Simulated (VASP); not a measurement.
# Cu3SeBr (antiperovskite type (invented)) in VASP: further runs

Runs on Cu3SeBr (antiperovskite type (invented)). Level: LDA. Tasks: single point, relaxation of cell and atoms.

Program: VASP 6.6.1. These are calculated values, not measurements. Logs are shortened: lines on timing, memory, paths and dates and some standing lists are left out, and cuts for length are marked.

## Step 1: The cell of the first run

It takes space group Pm-3m (No. 221, cubic). The conventional cell has a = 4.523 Å, b = 4.523 Å, c = 4.523 Å, α = 90.00°, β = 90.00°, γ = 90.00°. Within 4.2 Å of Br (site symmetry m-3m) lie 12 Cu at 3.20 Å and 8 Se at 3.92 Å. Se (site symmetry m-3m) has 6 Cu at 2.26 Å within 3.0 Å. Cu (site symmetry 4/mmm) has 2 Se at 2.26 Å within 3.0 Å.

## Step 2: Single point, LDA

File INCAR:

```
SYSTEM = Cu3SeBr
  PREC = Accurate
  ENCUT = 520
  EDIFF = 1E-6
  ISMEAR = 0
  SIGMA = 0.1
  LREAL = .FALSE.
  LASPH = .TRUE.
  NELM = 80
  ALGO = Normal
  ISIF = 2
  LWAVE = .FALSE.
  LCHARG = .FALSE.
  NBANDS = 31
```

File KPOINTS:

```
regular mesh
0
G
  4 4 4
  0 0 0
```

File POSCAR:

```
Cu3SeBr
1.0
    4.5230661665      0.0000000000      0.0000000000
    0.0000000000      4.5230661665      0.0000000000
    0.0000000000      0.0000000000      4.5230661665
Br Se Cu
1 1 3
Direct
    0.0000000000      0.0000000000      0.0000000000
    0.5000000000      0.5000000000      0.5000000000
    0.5000000000      0.5000000000      0.0000000000
    0.5000000000      0.0000000000      0.5000000000
    0.0000000000      0.5000000000      0.5000000000
```

Potentials or basis: VASP PAW LDA potentials, release 64 (Br, Se, Cu).

Run with:

```sh
$ cat potpaw_LDA.64/Br/POTCAR potpaw_LDA.64/Se/POTCAR potpaw_LDA.64/Cu/POTCAR > POTCAR
$ mpirun -np 1 vasp_std > vasp.out
```

OUTCAR:

```text
SYSTEM = Cu3SeBr
   PREC = Accurate
   ENCUT = 520
   EDIFF = 1E-6
   ISMEAR = 0
   LREAL = .FALSE.
   LASPH = .TRUE.
   NELM = 80
   ISIF = 2

 ion  position               nearest neighbor table
   1  0.000  0.000  0.000-
   2  0.500  0.500  0.500-   3 2.26   4 2.26   5 2.26   3 2.26   4 2.26   5 2.26
   3  0.500  0.500  0.000-   2 2.26   2 2.26
   4  0.500  0.000  0.500-   2 2.26   2 2.26
   5  0.000  0.500  0.500-   2 2.26   2 2.26

  LATTYP: Found a simple cubic cell.
 ALAT       =     4.5230661665

  Lattice vectors:

 A1 = (   4.5230661665,   0.0000000000,   0.0000000000)
 A2 = (   0.0000000000,   4.5230661665,   0.0000000000)
 A3 = (   0.0000000000,   0.0000000000,   4.5230661665)

Analysis of symmetry for initial positions (statically):
=====================================================================
 Subroutine PRICEL returns:
 Original cell was already a primitive cell.

 Routine SETGRP: Setting up the symmetry group for a
 simple cubic supercell.

 Subroutine GETGRP returns: Found 48 space group operations
 (whereof 48 operations were pure point group operations)
 out of a pool of 48 trial point group operations.

The static configuration has the point symmetry O_h .

Analysis of symmetry for dynamics (positions and initial velocities):
=====================================================================
 Subroutine PRICEL returns:
 Original cell was already a primitive cell.

 Routine SETGRP: Setting up the symmetry group for a
 simple cubic supercell.

 Subroutine GETGRP returns: Found 48 space group operations
 (whereof 48 operations were pure point group operations)
 out of a pool of 48 trial point group operations.

The dynamic configuration has the point symmetry O_h .

 Subroutine INISYM returns: Found 48 space group operations
 (whereof 48 operations are pure point group operations),
 and found     1 'primitive' translations

----------------------------------------------------------------------------------------

                                     Primitive cell

  volume of cell :      92.5335

  direct lattice vectors                    reciprocal lattice vectors
     4.523066166  0.000000000  0.000000000     0.221088961  0.000000000  0.000000000
     0.000000000  4.523066166  0.000000000     0.000000000  0.221088961  0.000000000
     0.000000000  0.000000000  4.523066166     0.000000000  0.000000000  0.221088961
[... 75 lines left out ...]
   EDIFF  = 0.1E-05   stopping-criterion for ELM
   LREAL  =      F    real-space projection
   EDIFFG = 0.1E-04   stopping-criterion for IOM
   NSW    =      0    number of steps for IOM
   IBRION =     -1    ionic relax: 0-MD 1-quasi-New 2-CG
   NFREE  =      0    steps in history (QN), initial steepest desc. (CG)
   ISIF   =      2    stress and relaxation
   ISYM   =      2    0-nonsym 1-usesym 2-fastsym
   POTIM  = 0.5000    time-step for ionic-motion
   TEBEG  =    0.0;   TEEND  =   0.0 temperature during run
   PSTRESS=    0.0 pullay stress
   NELECT =      46.0000    total number of electrons
   NUPDOWN=      -1.0000    fix difference up-down
   EMIN   =  10.00;   EMAX   =-10.00  energy-range for DOS
   EFERMI =   0.00;   METHOD = LEGACY
   ISMEAR =     0;   SIGMA  =   0.10  broadening in eV -4-tet -1-fermi 0-gaus
   EFERMI_NEDOS =   21; number of points for ismear=-14 and -15
   IALGO  =     38    algorithm
   IMIX   =      4    mixing-type and parameters
     AMIX     =   0.40;   BMIX     =  1.00
     AMIX_MAG =   1.60;   BMIX_MAG =  1.00
  volume/ion in A,a.u.               =      18.51       124.89
  Fermi-wavevector in a.u.,A,eV,Ry     =   1.296864  2.450718 22.883050  1.681857
  Thomas-Fermi vector in A             =   2.428293
   LORBIT       =      0    0 simple, 1 ext, 2 COOP (PROOUT), +10 PAW based schemes
   GGA     = CA    functional components
   LHFCALC =     F    Hartree Fock is set to
   AEXX    =    0.0000 exact exchange contribution
   IVDW    =     0    specifies the selected vdW correction
   LEPSILON=     F    determine dielectric tensor
   LRPA    =     F    only Hartree local field effects (RPA)
 non-spin polarized calculation
 Gauss-broadening in eV      SIGMA  =   0.10
  energy-cutoff  :      520.00
  volume of cell :       92.53
 maximum number of plane-waves:      2517
 NGX is ok and might be reduce to    36
   NGX = 17   NGY = 17   NGZ = 17

 number of electron      46.0000021 magnetization

 Free energy of the ion-electron system (eV)
  ---------------------------------------------------
  ext. energy  EPLUGINS =         0.00000000
  ---------------------------------------------------
  free energy    TOTEN  =       -19.36174492 eV

  energy without entropy =      -19.36174492  energy(sigma->0) =      -19.36174492

 E-fermi :   4.6763     XC(G=0): -10.6808

 val. band max:        4.1788836908   @ k =   0.5000   0.5000   0.0000
 cond. band min:       5.2729574548   @ k =   0.5000   0.5000   0.0000
 fundamental gap:      1.0940737641
 Fermi energy:         4.6763426521

 k-point     1 :       0.0000    0.0000    0.0000
  band No.  band energies     occupation
      1     -10.9756      2.00000
      2      -9.9493      2.00000
      3      -0.4311      2.00000
      4      -0.4311      2.00000
      5      -0.4311      2.00000
      6       1.4062      2.00000
[... 329 lines left out ...]
     30      12.6235      0.00000
     31      12.6237      0.00000

------------------------ aborting loop because EDIFF is reached ----------------------------------------

  FORCE on cell =-STRESS in cart. coord.  units (eV):
  Direction    XX          YY          ZZ          XY          YZ          ZX
  --------------------------------------------------------------------------------------
  -------------------------------------------------------------------------------------
  Total       -0.0131328     -0.0131328     -0.0131328      0.0000000      0.0000000      0.0000000
  in kB       -0.2273887     -0.2273887     -0.2273887      0.0000000      0.0000000      0.0000000
  external PRESSURE =      -0.2273887 kB  Pullay stress =       0.0000000 kB

 VOLUME and BASIS-vectors are now :
 -----------------------------------------------------------------------------
  energy-cutoff  :      520.00
  volume of cell :       92.53
      direct lattice vectors                 reciprocal lattice vectors
     4.523066166  0.000000000  0.000000000     0.221088961  0.000000000  0.000000000
     0.000000000  4.523066166  0.000000000     0.000000000  0.221088961  0.000000000
     0.000000000  0.000000000  4.523066166     0.000000000  0.000000000  0.221088961

 POSITION                                       TOTAL-FORCE (eV/Angst)
 -----------------------------------------------------------------------------------
      0.00000      0.00000      0.00000         0.000000      0.000000      0.000000
      2.26153      2.26153      2.26153         0.000000      0.000000      0.000000
      2.26153      2.26153      0.00000         0.000000      0.000000      0.000000
      2.26153      0.00000      2.26153         0.000000      0.000000      0.000000
      0.00000      2.26153      2.26153         0.000000      0.000000      0.000000
 -----------------------------------------------------------------------------------
    total drift:                                0.000000      0.000000      0.000000

  FREE ENERGIE OF THE ION-ELECTRON SYSTEM (eV)
  ---------------------------------------------------
  free  energy   TOTEN  =       -19.3617449228 eV

  energy  without entropy=      -19.3617449228  energy(sigma->0) =      -19.36174492
```

It took 18 s on 1 thread of AMD EPYC 9R45 (Zen 5), shared host; peak memory 0.15 GiB.

Results:

- Free energy: -19.3617 eV
- Pressure: 0.0 GPa
- Band gap on the k mesh: 1.09 eV

## Step 3: Single point, LDA

This run uses another cell than the first one, of 18.41 Å³/atom.

File INCAR:

```
SYSTEM = Cu3SeBr
PREC = Accurate
ENCUT = 520
EDIFF = 1E-7
ISMEAR = 0
SIGMA = 0.02
LREAL = .FALSE.
LASPH = .TRUE.
NELM = 60
ALGO = Normal
ISIF = 2
LWAVE = .FALSE.
LCHARG = .TRUE.
GGA = CA
LELF = .TRUE.
LVHAR = .TRUE.
NBANDS = 31
```

File KPOINTS:

```
regular mesh
0
G
  6 6 6
  0 0 0
```

Changes to POSCAR since step 2:

```diff
@@ -2,5 +2,5 @@
 1.0
-    4.5230661665      0.0000000000      0.0000000000
-    0.0000000000      4.5230661665      0.0000000000
-    0.0000000000      0.0000000000      4.5230661665
+    4.5150624270      0.0000000000      0.0000000000
+    0.0000000000      4.5150624270      0.0000000000
+    0.0000000000      0.0000000000      4.5150624270
 Br Se Cu
```

Potentials or basis: VASP PAW LDA potentials, release 64 (Br, Se, Cu).

Run with:

```sh
$ cat potpaw_LDA.64/Br/POTCAR potpaw_LDA.64/Se/POTCAR potpaw_LDA.64/Cu/POTCAR > POTCAR
$ mpirun -np 1 vasp_std > vasp.out
```

OUTCAR:

```text
SYSTEM = Cu3SeBr
   PREC = Accurate
   ENCUT = 520
   EDIFF = 1E-7
   ISMEAR = 0
   LREAL = .FALSE.
   LASPH = .TRUE.
   NELM = 60
   ISIF = 2
   GGA = CA

 ion  position               nearest neighbor table
   1  0.000  0.000  0.000-
   2  0.500  0.500  0.500-   3 2.26   4 2.26   5 2.26   3 2.26   4 2.26   5 2.26
   3  0.500  0.500  0.000-   2 2.26   2 2.26
   4  0.500  0.000  0.500-   2 2.26   2 2.26
   5  0.000  0.500  0.500-   2 2.26   2 2.26

  LATTYP: Found a simple cubic cell.
 ALAT       =     4.5150624270

  Lattice vectors:

 A1 = (   4.5150624270,   0.0000000000,   0.0000000000)
 A2 = (   0.0000000000,   4.5150624270,   0.0000000000)
 A3 = (   0.0000000000,   0.0000000000,   4.5150624270)

Analysis of symmetry for initial positions (statically):
=====================================================================
 Subroutine PRICEL returns:
 Original cell was already a primitive cell.

 Routine SETGRP: Setting up the symmetry group for a
 simple cubic supercell.

 Subroutine GETGRP returns: Found 48 space group operations
 (whereof 48 operations were pure point group operations)
 out of a pool of 48 trial point group operations.

The static configuration has the point symmetry O_h .

Analysis of symmetry for dynamics (positions and initial velocities):
=====================================================================
 Subroutine PRICEL returns:
 Original cell was already a primitive cell.

 Routine SETGRP: Setting up the symmetry group for a
 simple cubic supercell.

 Subroutine GETGRP returns: Found 48 space group operations
 (whereof 48 operations were pure point group operations)
 out of a pool of 48 trial point group operations.

The dynamic configuration has the point symmetry O_h .

 Subroutine INISYM returns: Found 48 space group operations
 (whereof 48 operations are pure point group operations),
 and found     1 'primitive' translations

----------------------------------------------------------------------------------------

                                     Primitive cell

  volume of cell :      92.0431

  direct lattice vectors                    reciprocal lattice vectors
     4.515062427  0.000000000  0.000000000     0.221480880  0.000000000  0.000000000
     0.000000000  4.515062427  0.000000000     0.000000000  0.221480880  0.000000000
     0.000000000  0.000000000  4.515062427     0.000000000  0.000000000  0.221480880

  length of vectors
     4.515062427  4.515062427  4.515062427     0.221480880  0.221480880  0.221480880

  position of ions in fractional coordinates (direct lattice)
     0.000000000  0.000000000  0.000000000
     0.500000000  0.500000000  0.500000000
     0.500000000  0.500000000  0.000000000
     0.500000000  0.000000000  0.500000000
     0.000000000  0.500000000  0.500000000

  ion indices of the primitive-cell ions
   primitive index   ion index
                 1           1
                 2           2
                 3           3
                 4           4
                 5           5

----------------------------------------------------------------------------------------

 KPOINTS: regular mesh

Automatic generation of k-mesh.
 Grid dimensions read from file:
 generate k-points for:    6    6    6

 Generating k-lattice:

  Cartesian coordinates                     Fractional coordinates (reciprocal lattice)
     0.036913480  0.000000000  0.000000000     0.166666667  0.000000000  0.000000000
     0.000000000  0.036913480  0.000000000     0.000000000  0.166666667  0.000000000
     0.000000000  0.000000000  0.036913480     0.000000000  0.000000000  0.166666667

  Length of vectors
     0.036913480  0.036913480  0.036913480

  Shift w.r.t. Gamma in fractional coordinates (k-lattice)
     0.000000000  0.000000000  0.000000000

 Subroutine IBZKPT returns following result:
 ===========================================

 Found     20 irreducible k-points:

 Following reciprocal coordinates:
            Coordinates               Weight
  0.000000  0.000000  0.000000      1.000000
  0.166667  0.000000  0.000000      6.000000
  0.333333  0.000000  0.000000      6.000000
  0.500000  0.000000  0.000000      3.000000
  0.166667  0.166667  0.000000     12.000000
  0.333333  0.166667  0.000000     24.000000
[... 12 lines left out ...]
  0.500000  0.500000  0.333333      6.000000
  0.500000  0.500000  0.500000      1.000000
   k-points           NKPTS =     20   k-points in BZ     NKDIM =     20   number of bands    NBANDS=     31
   number of dos      NEDOS =    301   number of ions     NIONS =      5
   total plane-waves  NPLWV =  46656
   dimension x,y,z NGX =    36 NGY =   36 NGZ =   36
   dimension x,y,z NGXF=    72 NGYF=   72 NGZF=   72
   ions per type =               1   1   3
   NGX,Y,Z   is equivalent  to a cutoff of  13.26, 13.26, 13.26 a.u.
   NGXF,Y,Z  is equivalent  to a cutoff of  26.51, 26.51, 26.51 a.u.
 SYSTEM =  Cu3SeBr
   PREC   = accura    normal or accurate (medium, high low for compatibility)
   ISTART =      0    job   : 0-new  1-cont  2-samecut
   ICHARG =      2    charge: 1-file 2-atom 10-const
   ISPIN  =      1    spin polarized calculation?
   LNONCOLLINEAR =      F non collinear calculations
   LSORBIT =      F    spin-orbit coupling
   LASPH  =      T    aspherical Exc in radial PAW
   ENCUT  =  520.0 eV  38.22 Ry    6.18 a.u.   8.40  8.40  8.40*2*pi/ulx,y,z
   NELM   =     60;   NELMIN=  2; NELMDL= -5     # of ELM steps
   EDIFF  = 0.1E-06   stopping-criterion for ELM
   LREAL  =      F    real-space projection
   EDIFFG = 0.1E-05   stopping-criterion for IOM
   NSW    =      0    number of steps for IOM
   IBRION =     -1    ionic relax: 0-MD 1-quasi-New 2-CG
   NFREE  =      0    steps in history (QN), initial steepest desc. (CG)
   ISIF   =      2    stress and relaxation
   ISYM   =      2    0-nonsym 1-usesym 2-fastsym
   POTIM  = 0.5000    time-step for ionic-motion
   TEBEG  =    0.0;   TEEND  =   0.0 temperature during run
   PSTRESS=    0.0 pullay stress
   NELECT =      46.0000    total number of electrons
   NUPDOWN=      -1.0000    fix difference up-down
   EMIN   =  10.00;   EMAX   =-10.00  energy-range for DOS
   EFERMI =   0.00;   METHOD = LEGACY
   ISMEAR =     0;   SIGMA  =   0.02  broadening in eV -4-tet -1-fermi 0-gaus
   EFERMI_NEDOS =   21; number of points for ismear=-14 and -15
   IALGO  =     38    algorithm
   IMIX   =      4    mixing-type and parameters
     AMIX     =   0.40;   BMIX     =  1.00
     AMIX_MAG =   1.60;   BMIX_MAG =  1.00
  volume/ion in A,a.u.               =      18.41       124.23
  Fermi-wavevector in a.u.,A,eV,Ry     =   1.299163  2.455062 22.964251  1.687825
  Thomas-Fermi vector in A             =   2.430445
   LORBIT       =      0    0 simple, 1 ext, 2 COOP (PROOUT), +10 PAW based schemes
   GGA     = CA    functional components
   LHFCALC =     F    Hartree Fock is set to
   AEXX    =    0.0000 exact exchange contribution
   IVDW    =     0    specifies the selected vdW correction
   LEPSILON=     F    determine dielectric tensor
   LRPA    =     F    only Hartree local field effects (RPA)
 non-spin polarized calculation
 Gauss-broadening in eV      SIGMA  =   0.02
  energy-cutoff  :      520.00
  volume of cell :       92.04
 maximum number of plane-waves:      2517
 NGX is ok and might be reduce to    36
   NGX = 17   NGY = 17   NGZ = 17

 number of electron      46.0000033 magnetization

 Free energy of the ion-electron system (eV)
  ---------------------------------------------------
  ext. energy  EPLUGINS =         0.00000000
  ---------------------------------------------------
  free energy    TOTEN  =       -19.36137372 eV

  energy without entropy =      -19.36137372  energy(sigma->0) =      -19.36137372

 E-fermi :   4.3674     XC(G=0): -10.7070

 val. band max:        4.2370378095   @ k =   0.5000   0.5000   0.0000
 cond. band min:       5.3336218752   @ k =   0.5000   0.5000   0.0000
 fundamental gap:      1.0965840657
 Fermi energy:         4.3673539845

 k-point     1 :       0.0000    0.0000    0.0000
  band No.  band energies     occupation
      1     -10.9540      2.00000
      2      -9.9096      2.00000
      3      -0.4010      2.00000
      4      -0.4010      2.00000
      5      -0.4010      2.00000
      6       1.4368      2.00000
[... 669 lines left out ...]
     30      12.6977      0.00000
     31      12.6978      0.00000

------------------------ aborting loop because EDIFF is reached ----------------------------------------

  FORCE on cell =-STRESS in cart. coord.  units (eV):
  Direction    XX          YY          ZZ          XY          YZ          ZX
  --------------------------------------------------------------------------------------
  -------------------------------------------------------------------------------------
  Total        0.1985469      0.1985469      0.1985469     -0.0000000      0.0000000      0.0000000
  in kB        3.4560698      3.4560698      3.4560698     -0.0000000      0.0000000      0.0000000
  external PRESSURE =       3.4560698 kB  Pullay stress =       0.0000000 kB

 VOLUME and BASIS-vectors are now :
 -----------------------------------------------------------------------------
  energy-cutoff  :      520.00
  volume of cell :       92.04
      direct lattice vectors                 reciprocal lattice vectors
     4.515062427  0.000000000  0.000000000     0.221480880  0.000000000  0.000000000
     0.000000000  4.515062427  0.000000000     0.000000000  0.221480880  0.000000000
     0.000000000  0.000000000  4.515062427     0.000000000  0.000000000  0.221480880

 POSITION                                       TOTAL-FORCE (eV/Angst)
 -----------------------------------------------------------------------------------
      0.00000      0.00000      0.00000         0.000000      0.000000      0.000000
      2.25753      2.25753      2.25753         0.000000      0.000000      0.000000
      2.25753      2.25753      0.00000         0.000000      0.000000      0.000000
      2.25753      0.00000      2.25753         0.000000      0.000000      0.000000
      0.00000      2.25753      2.25753         0.000000      0.000000      0.000000
 -----------------------------------------------------------------------------------
    total drift:                                0.000000      0.000000      0.000000

  FREE ENERGIE OF THE ION-ELECTRON SYSTEM (eV)
  ---------------------------------------------------
  free  energy   TOTEN  =       -19.3613737189 eV

  energy  without entropy=      -19.3613737189  energy(sigma->0) =      -19.36137372
```

stdout:

```text
POSCAR found type information on POSCAR BrSeCu
 POSCAR found :  3 types and       5 ions
 scaLAPACK will be used
 LDA part: xc-table for (Slater(with rela. corr.)+CA(PZ))
 , standard interpolation
 POSCAR, INCAR and KPOINTS ok, starting setup
 FFT: planning ... GRIDC
 FFT: planning ... GRID_SOFT
 FFT: planning ... GRID
 WAVECAR not read
 entering main loop
```

Wall time 39 s (1 thread of AMD EPYC 9R45 (Zen 5), shared host); peak memory 0.17 GiB.

What came out:

| Property | Result |
| --- | --- |
| Free energy | -19.3614 eV |
| Pressure | 0.3 GPa |
| Band gap on the k mesh | 1.10 eV |

A k mesh can miss the band edges.

(Continued in part 2 of 2.)
